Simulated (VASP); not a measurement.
# Zr2WCSeSO2 (an interface model) in VASP: single point with PBEsol+D4

Aim: the single point of Zr2WCSeSO2 (an interface model) with PBEsol+D4.

Program: VASP 6.6.1. These are calculated values, not measurements. Logs are shortened: lines on timing, memory, paths and dates and some standing lists are left out, and cuts for length are marked.

## (1) The cell of the first run

The cell holds layers of an interface, 8 atoms: a = 3.231 Å, b = 3.231 Å, c = 26.000 Å, α = 90.00°, β = 90.00°, γ = 120.00°.

## (2) Single point, PBEsol+D4

INCAR

```
SYSTEM = Zr2WCSeSO2
ALGO = Normal ; DIPOL = 0.5 0.5 0.520
EDIFF = 1E-6 ; ENCUT = 520
GGA = PS ; GGA_COMPAT = .False.
IDIPOL = 3 ; ISIF = 2
ISMEAR = 0 ; IVDW = 13
LASPH = .True. ; LCHARG = .False.
LDIPOL = .True. ; LREAL = .False.
LWAVE = .False. ; NBANDS = 43
NELM = 120 ; NELMDL = -8
PREC = Accurate ; SIGMA = 0.04
```

KPOINTS

```
k-points
0
Gamma
  12 12 1
  0 0 0
```

POSCAR

```
Zr2WCSeSO2
1.0
    3.2309856210      0.0000000000      0.0000000000
   -1.6154928105      2.7981156270      0.0000000000
    0.0000000000      0.0000000000     26.0000000000
S W Se O Zr C
1 1 1 2 2 1
Direct
    0.6666666667      0.3333333333      0.2951938336
    0.3333333333      0.6666666667      0.3537581072
    0.6666666667      0.3333333333      0.4188538539
    0.0000000000      0.0000000000      0.5296014874
    0.3333333333      0.6666666667      0.7084339469
    0.3333333333      0.6666666667      0.5654271819
    0.0000000000      0.0000000000      0.6724938355
    0.6666666667      0.3333333333      0.6189300612
```

Potentials or basis: VASP PAW PBE potentials, release 64 (S, W_sv, Se, O, Zr_sv, C).

Started as:

```bash
$ cat potpaw_PBE.64/S/POTCAR potpaw_PBE.64/W_sv/POTCAR potpaw_PBE.64/Se/POTCAR potpaw_PBE.64/O/POTCAR potpaw_PBE.64/Zr_sv/POTCAR potpaw_PBE.64/C/POTCAR > POTCAR
$ mpirun -np 1 vasp_std > vasp.out
```

OUTCAR:

```text
SYSTEM = Zr2WCSeSO2
   EDIFF = 1E-6
   ENCUT = 520
   GGA = PS
   ISIF = 2
   ISMEAR = 0
   IVDW = 13
   LASPH = .True.
   LREAL = .False.
   NELM = 120
   NELMDL = -8
   PREC = Accurate

 ion  position               nearest neighbor table
   1  0.667  0.333  0.295-   2 2.41   2 2.41   2 2.41
   2  0.333  0.667  0.354-   1 2.41   1 2.41   1 2.41   3 2.52   3 2.52   3 2.52
   3  0.667  0.333  0.419-   2 2.52   2 2.52   2 2.52
   4  0.000  0.000  0.530-   6 2.09   6 2.09   6 2.09
   5  0.333  0.667  0.708-   7 2.09   7 2.09   7 2.09
   6  0.333  0.667  0.565-   4 2.09   4 2.09   4 2.09   8 2.33   8 2.33   8 2.33   7 3.35   7 3.35
                             7 3.35
   7  0.000  0.000  0.672-   5 2.09   5 2.09   5 2.09   8 2.33   8 2.33   8 2.33   6 3.35   6 3.35
                             6 3.35
   8  0.667  0.333  0.619-   6 2.33   6 2.33   6 2.33   7 2.33   7 2.33   7 2.33

  LATTYP: Found a hexagonal cell.
 ALAT       =     3.2309856210
 C/A-ratio  =     8.0470800709

  Lattice vectors:

 A1 = (   3.2309856210,   0.0000000000,   0.0000000000)
 A2 = (  -1.6154928105,   2.7981156270,   0.0000000000)
 A3 = (   0.0000000000,   0.0000000000,  26.0000000000)

Analysis of symmetry for initial positions (statically):
=====================================================================
 Subroutine PRICEL returns:
 Original cell was already a primitive cell.

 Routine SETGRP: Setting up the symmetry group for a
 hexagonal supercell.

 Subroutine GETGRP returns: Found  6 space group operations
 (whereof  6 operations were pure point group operations)
 out of a pool of 24 trial point group operations.

The static configuration has the point symmetry C_3v.

Analysis of symmetry for dynamics (positions and initial velocities):
=====================================================================
 Subroutine PRICEL returns:
 Original cell was already a primitive cell.

 Routine SETGRP: Setting up the symmetry group for a
 hexagonal supercell.

 Subroutine GETGRP returns: Found  6 space group operations
 (whereof  6 operations were pure point group operations)
 out of a pool of 24 trial point group operations.

The dynamic configuration has the point symmetry C_3v.

 Subroutine INISYM returns: Found  6 space group operations
 (whereof  6 operations are pure point group operations),
 and found     1 'primitive' translations

----------------------------------------------------------------------------------------

                                     Primitive cell

  volume of cell :     235.0575

  direct lattice vectors                    reciprocal lattice vectors
     3.230985621  0.000000000  0.000000000     0.309503080  0.178691686  0.000000000
    -1.615492810  2.798115627  0.000000000     0.000000000  0.357383373  0.000000000
     0.000000000  0.000000000 26.000000000     0.000000000  0.000000000  0.038461538

  length of vectors
     3.230985621  3.230985621 26.000000000     0.357383373  0.357383373  0.038461538

  position of ions in fractional coordinates (direct lattice)
     0.666666667  0.333333333  0.295193834
     0.333333333  0.666666667  0.353758107
     0.666666667  0.333333333  0.418853854
     0.000000000  0.000000000  0.529601487
     0.333333333  0.666666667  0.708433947
     0.333333333  0.666666667  0.565427182
     0.000000000  0.000000000  0.672493835
     0.666666667  0.333333333  0.618930061

  ion indices of the primitive-cell ions
   primitive index   ion index
                 1           1
                 2           2
                 3           3
                 4           4
                 5           5
                 6           6
                 7           7
                 8           8

----------------------------------------------------------------------------------------

 KPOINTS: k-points

Automatic generation of k-mesh.
 Grid dimensions read from file:
 generate k-points for:   12   12    1

 Generating k-lattice:

  Cartesian coordinates                     Fractional coordinates (reciprocal lattice)
     0.025791923  0.014890974  0.000000000     0.083333333  0.000000000  0.000000000
     0.000000000  0.029781948  0.000000000     0.000000000  0.083333333  0.000000000
     0.000000000  0.000000000  0.038461538     0.000000000  0.000000000  1.000000000

  Length of vectors
     0.029781948  0.029781948  0.038461538

  Shift w.r.t. Gamma in fractional coordinates (k-lattice)
     0.000000000  0.000000000  0.000000000

 Subroutine IBZKPT returns following result:
 ===========================================

 Found     19 irreducible k-points:

 Following reciprocal coordinates:
            Coordinates               Weight
  0.000000  0.000000  0.000000      1.000000
  0.083333 -0.000000  0.000000      6.000000
  0.166667  0.000000  0.000000      6.000000
  0.250000 -0.000000  0.000000      6.000000
  0.333333 -0.000000  0.000000      6.000000
  0.416667 -0.000000  0.000000      6.000000
[... 11 lines left out ...]
  0.333333  0.250000  0.000000     12.000000
  0.333333  0.333333  0.000000      2.000000
   k-points           NKPTS =     19   k-points in BZ     NKDIM =     19   number of bands    NBANDS=     43
   number of dos      NEDOS =    301   number of ions     NIONS =      8
   total plane-waves  NPLWV = 112896
   dimension x,y,z NGX =    24 NGY =   24 NGZ =  196
   dimension x,y,z NGXF=    48 NGYF=   48 NGZF=  392
   ions per type =               1   1   1   2   2   1
   NGX,Y,Z   is equivalent  to a cutoff of  12.35, 12.35, 12.53 a.u.
   NGXF,Y,Z  is equivalent  to a cutoff of  24.70, 24.70, 25.06 a.u.
 SYSTEM =  Zr2WCSeSO2
   PREC   = accura    normal or accurate (medium, high low for compatibility)
   ISTART =      0    job   : 0-new  1-cont  2-samecut
   ICHARG =      2    charge: 1-file 2-atom 10-const
   ISPIN  =      1    spin polarized calculation?
   LNONCOLLINEAR =      F non collinear calculations
   LSORBIT =      F    spin-orbit coupling
   LASPH  =      T    aspherical Exc in radial PAW
   ENCUT  =  520.0 eV  38.22 Ry    6.18 a.u.   6.01  6.01 48.34*2*pi/ulx,y,z
   NELM   =    120;   NELMIN=  2; NELMDL= -8     # of ELM steps
   EDIFF  = 0.1E-05   stopping-criterion for ELM
   LREAL  =      F    real-space projection
   EDIFFG = 0.1E-04   stopping-criterion for IOM
   NSW    =      0    number of steps for IOM
   IBRION =     -1    ionic relax: 0-MD 1-quasi-New 2-CG
   NFREE  =      0    steps in history (QN), initial steepest desc. (CG)
   ISIF   =      2    stress and relaxation
   ISYM   =      2    0-nonsym 1-usesym 2-fastsym
   POTIM  = 0.5000    time-step for ionic-motion
   TEBEG  =    0.0;   TEEND  =   0.0 temperature during run
   PSTRESS=    0.0 pullay stress
   NELECT =      66.0000    total number of electrons
   NUPDOWN=      -1.0000    fix difference up-down
   EMIN   =  10.00;   EMAX   =-10.00  energy-range for DOS
   EFERMI =   0.00;   METHOD = LEGACY
   ISMEAR =     0;   SIGMA  =   0.04  broadening in eV -4-tet -1-fermi 0-gaus
   EFERMI_NEDOS =   21; number of points for ismear=-14 and -15
   IALGO  =     38    algorithm
   IMIX   =      4    mixing-type and parameters
     AMIX     =   0.40;   BMIX     =  1.00
     AMIX_MAG =   1.60;   BMIX_MAG =  1.00
  volume/ion in A,a.u.               =      29.38       198.28
  Fermi-wavevector in a.u.,A,eV,Ry     =   1.072008  2.025802 15.635839  1.149202
  Thomas-Fermi vector in A             =   2.207766
   LORBIT       =      0    0 simple, 1 ext, 2 COOP (PROOUT), +10 PAW based schemes
   GGA     = PS    functional components
   LHFCALC =     F    Hartree Fock is set to
   AEXX    =    0.0000 exact exchange contribution
   IVDW    =    13    specifies the selected vdW correction
   LEPSILON=     F    determine dielectric tensor
   LRPA    =     F    only Hartree local field effects (RPA)
 non-spin polarized calculation
 Gauss-broadening in eV      SIGMA  =   0.04
  energy-cutoff  :      520.00
  volume of cell :      235.06
 maximum number of plane-waves:      6438
   NGX = 13   NGY = 13   NGZ = 97

 dipolmoment           0.000000      0.000000      0.034739 electrons x Angstroem

 number of electron      66.0000015 magnetization

 dipolmoment           0.000000      0.000000     -0.050590 electrons x Angstroem

 Free energy of the ion-electron system (eV)
  ---------------------------------------------------
  ext. energy  EPLUGINS =         0.00000000
  ---------------------------------------------------
  free energy    TOTEN  =       -73.74463219 eV

  energy without entropy =      -73.74463159  energy(sigma->0) =      -73.74463189

 E-fermi :   1.3158     XC(G=0):  -6.1790

 val. band max:        1.2096998823   @ k =   0.3333   0.3333   0.0000
 cond. band min:       1.4242849167   @ k =   0.5000  -0.0000   0.0000
 fundamental gap:      0.2145850345
 Fermi energy:         1.3158429233

 k-point     1 :       0.0000    0.0000    0.0000
  band No.  band energies     occupation
      1     -72.7104      2.00000
      2     -47.9096      2.00000
      3     -47.8614      2.00000
      4     -36.9686      2.00000
      5     -36.8200      2.00000
      6     -36.8200      2.00000
[... 35 lines left out ...]
     42       4.4742      0.00000
     43       5.1510      0.00000

 k-point     2 :       0.0833   -0.0000    0.0000
  band No.  band energies     occupation
      1     -72.7094      2.00000
      2     -47.9018      2.00000
      3     -47.8548      2.00000
      4     -36.9650      2.00000
      5     -36.8397      2.00000
      6     -36.8246      2.00000
[... 774 lines left out ...]
 k-point    19 :       0.3333    0.3333    0.0000
  band No.  band energies     occupation
      1     -72.6951      2.00000
      2     -47.7700      2.00000
      3     -47.7559      2.00000
      4     -37.0351      2.00000
      5     -37.0049      2.00000
      6     -36.9073      2.00000
[... 35 lines left out ...]
     42       5.4152      0.00000
     43       6.5536      0.00000

------------------------ aborting loop because EDIFF is reached ----------------------------------------

 vacuum level on the upper side and lower side of the slab       (xc-potential included)        -0.988         0.010

  DFT-D4 for vdW energy calculation

  Edisp (eV):   -1.17057

  FORCE on cell =-STRESS in cart. coord.  units (eV):
  Direction    XX          YY          ZZ          XY          YZ          ZX
  --------------------------------------------------------------------------------------
  -------------------------------------------------------------------------------------
  Total       1.80609     1.80609     0.14777     0.00000     0.00000     0.00000
  in kB      12.31050    12.31050     1.00720     0.00000     0.00000     0.00000
  external pressure =        8.54 kB  Pullay stress =        0.00 kB

 VOLUME and BASIS-vectors are now :
 -----------------------------------------------------------------------------
  energy-cutoff  :      520.00
  volume of cell :      235.06
      direct lattice vectors                 reciprocal lattice vectors
     3.230985621  0.000000000  0.000000000     0.309503080  0.178691686  0.000000000
    -1.615492810  2.798115627  0.000000000     0.000000000  0.357383373  0.000000000
     0.000000000  0.000000000 26.000000000     0.000000000  0.000000000  0.038461538

 POSITION                                       TOTAL-FORCE (eV/Angst)
 -----------------------------------------------------------------------------------
      1.61549      0.93271      7.67504         0.000000     -0.000000     -0.022634
     -0.00000      1.86541      9.19771        -0.000000     -0.000000     -0.033329
      1.61549      0.93271     10.89020         0.000000      0.000000      0.051308
      0.00000      0.00000     13.76964        -0.000000     -0.000000      0.015507
     -0.00000      1.86541     18.41928         0.000000      0.000000      0.048991
     -0.00000      1.86541     14.70111         0.000000     -0.000000     -0.048844
      0.00000      0.00000     17.48484         0.000000     -0.000000     -0.047208
      1.61549      0.93271     16.09218        -0.000000      0.000000      0.036210
 -----------------------------------------------------------------------------------
    total drift:                                0.000000     -0.000000      0.001869

  FREE ENERGIE OF THE ION-ELECTRON SYSTEM (eV)
  ---------------------------------------------------
  free  energy   TOTEN  =       -74.9151995267 eV

  energy  without entropy=      -74.9151989257  energy(sigma->0) =      -74.91519923

 vacuum level on the upper side and lower side of the slab         5.534         6.552
```

Wall time 9.4 min (1 thread of Intel Xeon Platinum 8259CL at 2.50GHz (Skylake/Cascade Lake), shared host); peak memory 0.47 GiB.

What came out:

```yaml
Free_energy: -74.9152 eV
Largest_force: 0.051 eV/Å
Band_gap_on_the_k_mesh: 0.21 eV (least direct gap 1.13 eV)
Dispersion_energy_per_atom: -0.146 eV
```

Forces on the atoms (eV/Å):
```
S    0.000  0.000 -0.023
W    0.000  0.000 -0.033
Se   0.000  0.000  0.051
O    0.000  0.000  0.016
O    0.000  0.000  0.049
Zr   0.000  0.000 -0.049
Zr   0.000  0.000 -0.047
C    0.000  0.000  0.036
```

Caveat: the PAW data sets were made with another functional, which shifts forces and pressure a little; spin-orbit coupling is left out, which moves the levels of the heavy elements.
